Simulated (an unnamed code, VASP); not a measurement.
## TaN (TaN(310) slab) in two plane-wave programs

Wanted: the spread between two codes on one cell, functional and k mesh. The cell is taken from a series of runs on this material, whose earlier steps may have relaxed, scaled, displaced or heated it; both programs get it as it stands.

Main program and level: unnamed code; plane waves, with VASP 6.6.1 beside it; r2SCAN.

### 1. Starting point

The cell holds 36 atoms: 18 N and 18 Ta. Its edges and angles: a = 4.420 Å, b = 6.989 Å, c = 26.881 Å, α = 90.0°, β = 90.0°, γ = 90.0°. It derives from TaN. Slab of TaN cut on (3 1 0), 11.9 A thick, 1 x 1 surface cells, both faces free; (so at first; earlier steps may have moved the atoms). Lattice constants are starting values near those of PBE. Vacuum lies along c.

Coordinates:

```
N Ta
1.0
     4.42000    0.00000    0.00000
     0.00000    6.98863    0.00000
     0.00000    0.00000   26.88068
N Ta
18 18
Direct
  0.00000 0.93441 0.27930
  0.50000 0.23729 0.29069
  0.00000 0.50825 0.32251
  0.50000 0.80065 0.35848
  0.00000 0.10057 0.38598
  0.50000 0.40511 0.41243
  0.00000 0.72522 0.42875
  0.50000 0.01066 0.45593
  0.00000 0.31352 0.48464
  0.50000 0.58648 0.51536
  0.00000 0.88934 0.54407
  0.50000 0.17478 0.57125
  0.00000 0.49489 0.58757
  0.50000 0.79943 0.61402
  0.00000 0.09935 0.64152
  0.50000 0.39175 0.67749
  0.00000 0.66271 0.70931
  0.50000 0.96559 0.72070
  0.50000 0.93856 0.28889
  0.00000 0.21019 0.31224
  0.50000 0.48674 0.33223
  0.00000 0.78107 0.34842
  0.50000 0.11389 0.37958
  0.00000 0.41615 0.40624
  0.50000 0.70591 0.43691
  0.00000 0.00748 0.46592
  0.50000 0.28738 0.49334
  0.00000 0.61262 0.50666
  0.50000 0.89252 0.53408
  0.00000 0.19409 0.56309
  0.50000 0.48385 0.59376
  0.00000 0.78611 0.62042
  0.50000 0.11893 0.65158
  0.00000 0.41326 0.66777
  0.50000 0.68981 0.68776
  0.00000 0.96144 0.71111
```

### 2. VASP: single point, r2SCAN

With cell and atoms fixed, the geometry can't cause a difference; cores, projectors, grids and the points listed under the comparison can.

Lines of VASP's logs that name or quote its potential files are left out.

Contents of INCAR:

```
SYSTEM = TaN
PREC = Accurate
ENCUT = 580
EDIFF = 1E-06
NELM = 120
ISMEAR = -1
SIGMA = 0.1
LREAL = Auto
ALGO = Normal
METAGGA = R2SCAN
LASPH = .TRUE.
NBANDS = 169
LORBIT = 11
LWAVE = .FALSE.
LCHARG = .FALSE.
ISIF = 2
GGA_COMPAT = .FALSE.
LMIXTAU = .TRUE.
```

Contents of POSCAR:

```
TaN
1.0
    4.4200000000      0.0000000000      0.0000000000
    0.0000000000      6.9886300000      0.0000000000
    0.0000000000      0.0000000000     26.8806800000
N Ta
18 18
Direct
    0.0000000000      0.9344100000      0.2793000000
    0.5000000000      0.2372900000      0.2906900000
    0.0000000000      0.5082500000      0.3225100000
    0.5000000000      0.8006500000      0.3584800000
    0.0000000000      0.1005700000      0.3859800000
    0.5000000000      0.4051100000      0.4124300000
    0.0000000000      0.7252200000      0.4287500000
    0.5000000000      0.0106600000      0.4559300000
    0.0000000000      0.3135200000      0.4846400000
    0.5000000000      0.5864800000      0.5153600000
    0.0000000000      0.8893400000      0.5440700000
    0.5000000000      0.1747800000      0.5712500000
    0.0000000000      0.4948900000      0.5875700000
    0.5000000000      0.7994300000      0.6140200000
    0.0000000000      0.0993500000      0.6415200000
    0.5000000000      0.3917500000      0.6774900000
    0.0000000000      0.6627100000      0.7093100000
    0.5000000000      0.9655900000      0.7207000000
    0.5000000000      0.9385600000      0.2888900000
    0.0000000000      0.2101900000      0.3122400000
    0.5000000000      0.4867400000      0.3322300000
    0.0000000000      0.7810700000      0.3484200000
    0.5000000000      0.1138900000      0.3795800000
    0.0000000000      0.4161500000      0.4062400000
    0.5000000000      0.7059100000      0.4369100000
    0.0000000000      0.0074800000      0.4659200000
    0.5000000000      0.2873800000      0.4933400000
    0.0000000000      0.6126200000      0.5066600000
    0.5000000000      0.8925200000      0.5340800000
    0.0000000000      0.1940900000      0.5630900000
    0.5000000000      0.4838500000      0.5937600000
    0.0000000000      0.7861100000      0.6204200000
    0.5000000000      0.1189300000      0.6515800000
    0.0000000000      0.4132600000      0.6677700000
    0.5000000000      0.6898100000      0.6877600000
    0.0000000000      0.9614400000      0.7111100000
```

Contents of KPOINTS:

```
Automatic mesh
0
Gamma
8 5 1
0 0 0
```

The projector-augmented-wave data sets are N and Ta_pv (PBE family, release 64).

Started as:

```
$ export OMP_NUM_THREADS=3
$ mpirun -np 1 vasp_std
```

Numbers of over 12 decimals in the logs are rounded to 6 here.

Output:

```text
[banner, memory and clock lines left out]
running    1 mpi-ranks, on    1 nodes
[...]
Offloading initialized ...    1 GPUs detected
[...]
|                                                                             |
|               ----> ADVICE to this user running VASP <----                  |
|                                                                             |
|     You enforced a specific xc type in the INCAR file but a different       |
|     [... a line on the potential file left out ...]
|     I HOPE YOU KNOW WHAT YOU ARE DOING!                                     |
|                                                                             |

 LDA part: xc-table for (None), standard interpolation
 POSCAR, INCAR and KPOINTS ok, starting setup
[...]
entering main loop
       N       E                     dE             d eps       ncg     rms          rms(c)
DAV:   1     0.248724176954E+04    0.24872E+04   -0.16961E+05  5934   0.177E+03
DAV:   2    -0.929806610668E+03   -0.34170E+04   -0.33460E+04  5925   0.488E+02
DAV:   3    -0.119522000600E+04   -0.26541E+03   -0.26039E+03  6436   0.124E+02
DAV:   4    -0.120691118687E+04   -0.11691E+02   -0.11497E+02  6140   0.251E+01
[...]
DAV:  27    -0.106984476221E+04   -0.89988E-05   -0.12062E-06  3756   0.293E-03    0.322E-04
DAV:  28    -0.106984476508E+04   -0.28790E-05   -0.64061E-07  3452   0.222E-03    0.174E-04
DAV:  29    -0.106984476580E+04   -0.71406E-06   -0.43456E-07  3444   0.178E-03
   1 F= -.10698448E+04 E0= -.10696375E+04  d E =-.414578E+00
```

From OUTCAR (step 2):

```text
  Total      -49.8351874     -7.4348652     -4.8687692      0.0000000     -1.6322927      0.0000000
  in kB      -96.1594809    -14.3459433     -9.3945332      0.0000000     -3.1495903      0.0000000
  external PRESSURE =     -39.9666525 kB  Pullay stress =       0.0000000 kB

 POSITION                                       TOTAL-FORCE (eV/Angst)
 -----------------------------------------------------------------------------------
      0.00000      6.53025      7.50777         0.000000      0.186975      0.248440
      2.21000      1.65833      7.81394         0.000000      0.078829      0.077810
      0.00000      3.55197      8.66929         0.000000      0.059235     -0.008166
      2.21000      5.59545      9.63619         0.000000     -0.070728      0.120203
      0.00000      0.70285     10.37540         0.000000     -0.016486      0.046927
      2.21000      2.83116     11.08640         0.000000      0.079064      0.120281
      0.00000      5.06829     11.52509         0.000000      0.036624     -0.089390
      2.21000      0.07450     12.25571         0.000000      0.260885     -0.345164
      0.00000      2.19108     13.02745         0.000000      0.022798     -0.134250
      2.21000      4.09869     13.85323         0.000000     -0.022798      0.134250
      0.00000      6.21527     14.62497         0.000000     -0.260885      0.345164
      2.21000      1.22147     15.35559         0.000000     -0.036624      0.089390
      0.00000      3.45860     15.79428         0.000000     -0.079064     -0.120281
      2.21000      5.58692     16.50528         0.000000      0.016486     -0.046927
[...]
-----------------------------------------------------------------------------------
    total drift:                                0.000000      0.000154      0.000055

  FREE ENERGIE OF THE ION-ELECTRON SYSTEM (eV)
  ---------------------------------------------------
  free  energy   TOTEN  =     -1069.8447657984 eV

  energy  without entropy=    -1069.4301875669  energy(sigma->0) =    -1069.63747668

[... 2 further parts left out ...]
[key lines of the parts left out:]
E-fermi :   2.2484
```

### 3. The unnamed code: single point, r2SCAN

The unnamed code runs on its default PAW (the set named soft_2) files.

The same cell, functional, mesh and smearing now go to the unnamed code, which takes its cutoff from its data sets.

Contents of input.yaml:

```yaml
crystal:
  lattice:
    - [4.42, 0.0, 0.0]
    - [0.0, 6.98863, 0.0]
    - [0.0, 0.0, 26.88068]
  atoms:
    - { symbol: "N", position: [1.0, 0.93441, 0.2793] }
    - { symbol: Ta, position: [0.5, 0.93856, 0.28889] }
    - { symbol: Ta, position: [1.0, 0.21019, 0.31224] }
    - { symbol: "N", position: [0.5, 0.23729, 0.29069] }
    - { symbol: "N", position: [1.0, 0.50825, 0.32251] }
    - { symbol: Ta, position: [0.5, 0.48674, 0.33223] }
    - { symbol: Ta, position: [1.0, 0.78107, 0.34842] }
    - { symbol: "N", position: [0.5, 0.80065, 0.35848] }
    - { symbol: "N", position: [1.0, 0.10057, 0.38598] }
    - { symbol: Ta, position: [0.5, 0.11389, 0.37958] }
    - { symbol: Ta, position: [1.0, 0.41615, 0.40624] }
    - { symbol: "N", position: [0.5, 0.40511, 0.41243] }
    - { symbol: "N", position: [0.0, 0.72522, 0.42875] }
    - { symbol: Ta, position: [0.5, 0.70591, 0.43691] }
    - { symbol: Ta, position: [1.0, 0.00748, 0.46592] }
    - { symbol: "N", position: [0.5, 0.01066, 0.45593] }
    - { symbol: "N", position: [0.0, 0.31352, 0.48464] }
    - { symbol: Ta, position: [0.5, 0.28738, 0.49334] }
    - { symbol: Ta, position: [1.0, 0.61262, 0.50666] }
    - { symbol: "N", position: [0.5, 0.58648, 0.51536] }
    - { symbol: "N", position: [1.0, 0.88934, 0.54407] }
    - { symbol: Ta, position: [0.5, 0.89252, 0.53408] }
    - { symbol: Ta, position: [0.0, 0.19409, 0.56309] }
    - { symbol: "N", position: [0.5, 0.17478, 0.57125] }
    - { symbol: "N", position: [1.0, 0.49489, 0.58757] }
    - { symbol: Ta, position: [0.5, 0.48385, 0.59376] }
    - { symbol: Ta, position: [1.0, 0.78611, 0.62042] }
    - { symbol: "N", position: [0.5, 0.79943, 0.61402] }
    - { symbol: "N", position: [0.0, 0.09935, 0.64152] }
    - { symbol: Ta, position: [0.5, 0.11893, 0.65158] }
    - { symbol: Ta, position: [1.0, 0.41326, 0.66777] }
    - { symbol: "N", position: [0.5, 0.39175, 0.67749] }
    - { symbol: "N", position: [1.0, 0.66271, 0.70931] }
    - { symbol: Ta, position: [0.5, 0.68981, 0.68776] }
    - { symbol: Ta, position: [1.0, 0.96144, 0.71111] }
    - { symbol: "N", position: [0.5, 0.96559, 0.7207] }
kpoints:
  mp_grid: { grid: [8, 5, 1] }
hamiltonian:
  xc: r2scan
scf:
  occupations: { method: fermi_dirac, width: 0.1 }
output:
  forces: true
```

Started as:

```
$ dft run input.yaml --threads 6 --pin off --max-ram 102400MiB --backend cuda --events-out ev --progress --plain --runs-dir out
```

Output:

```text
Engine: dft, x86_64-unknown-linux-gnu
Pseudopotentials: kind: paw
Pseudopotential: N, paw, valence charge 5, recommended cutoff 500 eV (meta_gga), N.paw
Pseudopotential: Ta, paw, valence charge 13, recommended cutoff 500 eV (meta_gga), Ta.paw
Functional definition: r2SCAN
  parameter k0 = 0.174
  parameter k1 = 0.065
  parameter a1 = 4.9479
  exchange = r2scan_x(k0 = k0, k1 = k1, a1 = a1)
  correlation = r2scan_c
concurrent solve slots: 5 of 6 are kept, ahead of what memory takes: no pass of the eigensolver takes more rounds on 5
device memory: the entry about to start is reckoned to put 12.3 GiB on a device that reports 78.6 GiB free
GPU FFT provider: cuFFT
GPU libraries: cuBLAS 13.8.2, cuFFT 12.4.0, cuSOLVER 12.3.4
Crystal: 36 atoms, lattice volume = 830.337 Å³
Basis set: ecut = 500 eV, 21003 PW (Γ), exchange–correlation on 144×216×800 points (64 copies of the dense FFT grid, shifted against one another)
Bands: 198, of which v1, the nominal top of the filled ones, is band 162 counted from 1 (161 counted from 0)
Symmetry: 4 space group operations
Space group: P21/m (ITA 11), of the structure as read, at distance tolerance 9.4e-5 Å
k-points: 15 of 40
Non-local potential: N, projectors of the file, l = 0: 2, l = 1: 2, l = 2: 1
Non-local potential: Ta, projectors of the file, l = 0: 3, l = 1: 2, l = 2: 2, l = 3: 1
PAW form: soft (Blöchl's): semilocal exchange-correlation on the pseudo side does not see the compensation charge
PAW frozen core: N, regenerated for the run's functional (the file was generated under x = pbe(κ = 0.804, μ = 0.219515), c = pbe(β = 0.066725))
PAW frozen core: Ta, regenerated for the run's functional (the file was generated under x = pbe(κ = 0.804, μ = 0.219515), c = pbe(β = 0.066725))
PAW one-centre angular grid: N, 302 points (default); XC on 160 Gauss nodes
PAW one-centre angular grid: Ta, 590 points (default); XC on 160 Gauss nodes
Initial density: superposition of atomic densities (neutral atoms: chi_scale 0, normalization atom), corrected by the library's trained network
Initial wavefunctions: pseudopotential atomic-orbital guess
GPU buffer pool allocated for 388800 grid points (all kernels)
GPU transforms: local potential and band sums: pruned to the plane-wave sphere, on 36×54×200
Functional: x = r2scan, c = r2scan; τ floored in thin density (d = 2e-4 eV/Å³)
SCF iter   1: F=—  HF=-185954.040294 eV  |F-HF|=—  |Δ(HF+E_count)|=         —  Δρ=8.49e-3  dr2=1.66e0  dr2_τ=2.05e0  ethr=1.77e-3  ⟨swp⟩=8.9  Hψ=15373  notcnv=0  defer=23
preconditioner: auto → LDOS  [metal: Δε(μ)=0.008 eV  Ē_g=9.603 eV  σ=0.100 eV  W_gap=0.02  n_scr=176 (ndim 8)  ℏωp=17.3 eV  f_vac=0.477  D(μ)=12.40/eV (n_scr^D=50)  β→1.0]
SCF iter   2: F=—  HF=-185955.170571 eV  |F-HF|=—  |Δ(HF+E_count)|=    1.13e0  Δρ=3.21e-3  dr2=1.51e-1  dr2_τ=2.65e-2  ethr=5.13e-4  ⟨swp⟩=3.4  Hψ=5249  notcnv=0  defer=9
SCF iter   3: F=—  HF=-185955.181768 eV  |F-HF|=—  |Δ(HF+E_count)|=   1.12e-2  Δρ=1.69e-3  dr2=5.28e-2  dr2_τ=5.91e-3  ethr=4.67e-5  ⟨swp⟩=3.3  Hψ=7165  notcnv=0  defer=9
SCF iter   4: F=—  HF=-185955.179140 eV  |F-HF|=—  |Δ(HF+E_count)|=   2.63e-3  Δρ=4.09e-4  dr2=5.49e-3  dr2_τ=2.16e-4  ethr=1.63e-5  ⟨swp⟩=2.0  Hψ=4111  notcnv=0  defer=9
SCF iter   5: F=—  HF=-185955.177376 eV  |F-HF|=—  |Δ(HF+E_count)|=   1.76e-3  Δρ=1.58e-4  dr2=3.35e-4  dr2_τ=3.45e-5  ethr=1.69e-6  ⟨swp⟩=2.0  Hψ=4097  notcnv=0  defer=9
SCF iter   6: F=—  HF=-185955.176060 eV  |F-HF|=—  |Δ(HF+E_count)|=   1.32e-3  Δρ=4.42e-5  dr2=2.68e-5  dr2_τ=4.45e-6  ethr=1.03e-7  ⟨swp⟩=3.5  Hψ=6174  notcnv=0  defer=9
SCF iter   7: F=—  HF=-185955.177888 eV  |F-HF|=—  |Δ(HF+E_count)|=   1.83e-3  Δρ=1.19e-5  dr2=3.58e-6  dr2_τ=2.22e-7  ethr=8.28e-9  ⟨swp⟩=2.9  Hψ=4527  notcnv=0  defer=9
SCF iter   8: F=—  HF=-185955.177889 eV  |F-HF|=—  |Δ(HF+E_count)|=   1.12e-6  Δρ=4.76e-6  dr2=3.91e-7  dr2_τ=2.92e-8  ethr=1.10e-9  ⟨swp⟩=3.4  Hψ=5456  notcnv=0  defer=9
SCF iter   9: F=-185955.177889 eV  HF=-185955.177889 eV  |F-HF|=8.15e-10  |Δ(HF+E_count)|=   2.04e-7  Δρ=1.93e-6  dr2=5.67e-8  dr2_τ=5.24e-9  ethr=3.09e-11  ⟨swp⟩=6.5  Hψ=11777  notcnv=0
SCF 1 converged in 9 iterations: F = -185955.177889 eV  dr2 = 5.67e-8
  greatest PAW one-centre occupation: 0.998 electrons in one spin orbital (limit 2), on the Ta atom at site 34 (counted from 0), in its partial waves of l = 0
SCF converged after 9 iterations
Free energy (F): -185955.177889 eV
Harris-Foulkes:  -185955.177889 eV  (|F-HF|=8.15e-10)
Internal energy: -185954.762543 eV  (E = F + TS)
E sigma→0 (E₀):  -185954.970216 eV
Entropy (-TS):   -0.415346 eV (-11.537 meV/atom)
Fermi energy:    7.852274 eV
--- Per-component energies (eV) ---
  E_band       = -5393.570624
  E_kinetic    = 8989.046749
  E_local      = -400355.661856  (includes V_loc(G=0)·N_el)
  E_nonlocal   = 1072.407456
  E_hartree    = 196332.759715
  E_xc         = -4763.013431
  E_vxc        = -5529.770704  (∫ρ·V_xc dr)
  E_paw        = -153934.237368  (= ΣΔE_a)
  E_vpaw       = -2523.721531  (= ΣTr[D̂ρ^β])
  E_aug_tail   = 0.001654  (compensation charges beyond the density's cutoff)
  E_vtau       = 288.543866  (kinetic-family band-sum trace: ∫τ·v_τ [+ j·A + Jᵃ·Aᵃ] dr)
  E_ewald      = 166718.079745
  E_core_change = -14.145207  (= ΣΔE_core)
  E_smearing   = -0.415346  (= −TS)
  E_closure    = 0.000000  (closes the sum)
  Σ components = -185955.177889   (vs F -185955.177889, Δ=0.00e0)
--- Forces (eV/Å), atoms counted from 1 ---
  atom   1  N      0.00000000     0.21478418     0.31490238
  atom   2  Ta     0.00000000    -0.05530197     0.38065483
  atom   3  Ta     0.00000000     0.07756043     0.13839146
  atom   4  N      0.00000000     0.06052046     0.14125910
  atom   5  N      0.00000000     0.03797538     0.03572885
  atom   6  Ta     0.00000000    -0.11075864    -0.12336711
  atom   7  Ta     0.00000000    -0.17088691    -0.11888448
  atom   8  N      0.00000000    -0.07490483     0.11775969
  atom   9  N      0.00000000    -0.00527794     0.04873868
  atom  10  Ta     0.00000000    -0.05634546    -0.32183137
  atom  11  Ta     0.00000000     0.05261858    -0.15123043
  atom  12  N      0.00000000     0.07529522     0.12049185
  atom  13  N      0.00000000     0.02591099    -0.08087051
  atom  14  Ta     0.00000000     0.14807384     0.25050610
  atom  15  Ta     0.00000000    -0.27286045     0.31427648
  atom  16  N      0.00000000     0.25602049    -0.33370545
  atom  17  N      0.00000000     0.01381016    -0.12082541
  atom  18  Ta     0.00000000    -0.15887313     0.22477513
  atom  19  Ta     0.00000000     0.15887313    -0.22477513
  atom  20  N      0.00000000    -0.01381016     0.12082541
  atom  21  N      0.00000000    -0.25602049     0.33370545
  atom  22  Ta     0.00000000     0.27286045    -0.31427648
  atom  23  Ta     0.00000000    -0.14807384    -0.25050610
  atom  24  N      0.00000000    -0.02591099     0.08087051
[...]
atom  29  N      0.00000000     0.07490483    -0.11775969
  atom  30  Ta     0.00000000     0.17088691     0.11888448
  atom  31  Ta     0.00000000     0.11075864     0.12336711
  atom  32  N      0.00000000    -0.03797538    -0.03572885
  atom  33  N      0.00000000    -0.06052046    -0.14125910
  atom  34  Ta     0.00000000    -0.07756043    -0.13839146
  atom  35  Ta     0.00000000     0.05530197    -0.38065483
  atom  36  N      0.00000000    -0.21478418    -0.31490238
  max |Σ_I F_I| component: 1.11e-16 eV/Å
```

Wall time 5.7 s (1 × NVIDIA H100 80GB HBM3 with 6 threads of AMD EPYC 7R13 (Zen 3), shared host); peak memory 1.2 GiB.

The column dr2 measures how far the density is from self-consistency, as an energy; F and HF (Harris–Foulkes) agree once it is small.

### 4. Differences

Known differences besides the potentials themselves: VASP keeps PBE cores, the unnamed code makes them for the functional; the data sets hold 324 valence electrons in the unnamed code (on its default PAW (the set named soft_2) files) and 288 in VASP; the cutoff is 500 eV in the unnamed code and 580 eV in VASP (PREC = Accurate, projectors in real space). Total energies have different zeros and are not compared.

Forces on 8 of the 36 atoms, those with the largest forces and the largest differences (eV/Å; atoms numbered as in POSCAR):

```
atom        unnamed x, y, z           VASP x, y, z
  N1    0.000, 0.215, 0.315    0.000, 0.187, 0.248
  N8   0.000, 0.256, -0.334   0.000, 0.261, -0.345
 N11   0.000, -0.256, 0.334   0.000, -0.261, 0.345
 N18  0.000, -0.215, -0.315  0.000, -0.187, -0.248
Ta19   0.000, -0.055, 0.381   0.000, -0.083, 0.298
Ta26   0.000, -0.273, 0.314   0.000, -0.270, 0.340
Ta29   0.000, 0.273, -0.314   0.000, 0.270, -0.340
Ta36   0.000, 0.055, -0.381   0.000, 0.083, -0.298
```

The forces differ by 22 meV/Å r.m.s., which is 15.7 % of the r.m.s. force of 0.143 eV/Å (both taken over all components). Where the cell holds vacuum, a pressure given here is an average over it and none of the material.

### 5. What came out

```yaml
r_m_s_force_difference_single_point_r2scan: 22 meV/Å
```

**Reading.** The r.m.s. force difference is 22 meV/Å (single point, r2SCAN), beyond the 12 meV/Å picked in this series as the mark of a large difference. The data sets hold unlike numbers of valence electrons (324 in the unnamed code and 288 in VASP), so part of the differences may come from the potentials. What causes the difference of the single point, r2SCAN pair stays open here. Such differences can come from data sets, numerical settings and the points named under the comparisons, not from the functional's error against experiment.

[Lines on the potential files, build, host, timing and source positions are cut from VASP's logs without a mark.]

[Logs are printed without paths, hosts, clocks, repeated set-up lines and the standing remarks that a program may print on its own settings, such as how far it seeks lower states.]

[Hosts, paths, dates, database ids (printed as entryN), source tags and the programs' standing remarks are cut or masked in the printed files.]

[VASP runs that did not converge can be left out without a line of their own.]
